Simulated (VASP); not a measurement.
VASP runs on InSb (space group F-43m) share one base input (PBE GGA, plane waves, VASP's PBE PAW potentials (set 64)) and change the settings named in each case.

KPOINTS:
```
Automatic
0
G
9 9 9
0 0 0
```

### POSCAR
```
InSb
1.0
  0.0000000000   3.3467910000   3.3467910000
  3.3467910000   0.0000000000   3.3467910000
  3.3467910000   3.3467910000   0.0000000000
In Sb
1 1
Direct
  0.0000000000   0.0000000000   0.0000000000
  0.2500000000   0.2500000000   0.2500000000
```

**INCAR**
```
! general
SYSTEM  = InSb
PREC    = Accurate
ENCUT   = 300   ! plane-wave cut-off (eV)
LREAL   = F   ! projection in real space or not
LASPH   = T

! electronic loop
EDIFF   = 1E-6
NELM    = 100
ALGO    = Normal   ! blocked Davidson
LMAXMIX = 4   ! l cut-off of mixed one-centre charges

! smearing
ISMEAR  = -1   ! Fermi-Dirac
SIGMA   = 0.1

! functional
GGA     = PE

! ions
ISIF    = 2   ! forces and stress, cell fixed

! output
LWAVE   = F
LCHARG  = F
```

POTCAR, in this order: In_d Sb (PBE.64 set). Program: vasp_std.

```csv
change,E(σ→0) (eV/atom),pressure (GPa),−TS (eV)
base run,-3.4721,-1.08,-0.0032
"GGA removed, POTCAR In_d Sb (LDA.64 set)",-4.0545,-4.07,-0.0045
"GGA_COMPAT = .FALSE., LNONCOLLINEAR = .TRUE., LSORBIT = .TRUE., MAGMOM = 0.0 0.0 0.0 0.0 0.0 0.0, program vasp_ncl",-3.5236,-1.03,-0.0040
KPOINTS 3×3×3 Γ-centred mesh,-3.2673,0.24,-0.0189
```
 Energies of different potentials or functionals have different zeros.

The structure comes from a computed database's InSb entry; how it stands against other phases isn't given here. The cell was not relaxed at this level, its lattice was scaled by up to 2.5 %.
